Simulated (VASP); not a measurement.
Input of a VASP 6.6.1 run:

The input INCAR:

```
SYSTEM = CaMgZnSb2
ALGO = Fast
EDIFF = 1E-6
ENCUT = 520
GGA = PE
ISIF = 2
ISMEAR = 0
LASPH = .TRUE.
LCHARG = .FALSE.
LREAL = .FALSE.
LWAVE = .FALSE.
NBANDS = 25
NELM = 60
PREC = Accurate
SIGMA = 0.1
```

File KPOINTS:

```
k-points
0
G
  4 4 2
  0 0 0
```

File POSCAR:

```
CaMgZnSb2
1.0
    4.6177220000     -0.0025070000     -0.0183340000
   -2.3110320000      3.9866890000      0.0312670000
   -0.0298220000      0.0415110000      7.4004130000
Ca Mg Zn Sb
1 1 1 2
Direct
    0.9877172845      0.0179078213      0.0012838317
    0.3699802463      0.6906337245      0.6285723747
    0.6664558540      0.3354159295      0.3906147335
    0.2977734582      0.6675700047      0.2428879939
    0.6677461310      0.3432716937      0.7807702599
```

Potentials or basis: VASP PAW PBE potentials, release 64 (Ca_sv, Mg, Zn, Sb).

Launch:

```console
$ cat potpaw_PBE.64/Ca_sv/POTCAR potpaw_PBE.64/Mg/POTCAR potpaw_PBE.64/Zn/POTCAR potpaw_PBE.64/Sb/POTCAR > POTCAR
$ mpirun -np 1 vasp_std > vasp.out
```

What does it give for the band gap on the k mesh?

0.41 eV, direct.

Predict the pressure.

0.2 GPa.

What does it give for the largest force?

0.792 eV/Å.

Forces on the atoms (eV/Å):
```
Ca   0.152 -0.156  0.341
Mg  -0.412 -0.130  0.038
Zn  -0.217 -0.022 -0.139
Sb   0.339  0.131  0.519
Sb   0.138  0.175 -0.759
```

Caveat: the k mesh is coarse (spacing up to 0.42 Å⁻¹), so the values aren't converged; spin-orbit coupling is left out, which moves the levels of the heavy elements. PBE gaps usually lie below the measured ones, often by a third to a half.

The PBE single point behind this (5 atoms in its input) took 1.7 min of wall time on one MPI rank of Intel Xeon Platinum 8259CL (Skylake/Cascade Lake). The host was shared, so the time is rough.
